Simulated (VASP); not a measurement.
Cu3Au (L1_2) relaxed at rising pressure, in one space group throughout; other phases were not tried. The pressures are those reached. These are LDA (Ceperley-Alder, Perdew-Zunger), VASP's LDA PAW potentials (set 64) (plane waves; VASP) values and carry that method's errors.

```csv
P (GPa),V (Å³/atom),k-mesh
0.08,12.435,8×8×8
10.00,11.862,9×9×9
19.96,11.420,9×9×9
29.96,11.055,9×9×9
```

A change of mesh leaves a small step in the series.

Question: Fit an equation of state and predict the volume at 45.09 GPa.

Answer: Least squares on the third-order Birch-Murnaghan form, P = (3B0/2)(y⁷ − y⁵)[1 + (3/4)(B′ − 4)(y² − 1)] with y = (V0/V)^(1/3), gives V0 = 12.440 Å³/atom, B0 = 186 GPa and B′ = 5.3, and so 10.609 Å³/atom. The run gave 10.599 Å³/atom, -0.1 % from the fit.

Pressures at which the relaxation failed are left out.

The compound is Cu3Au in the L1_2 structure.
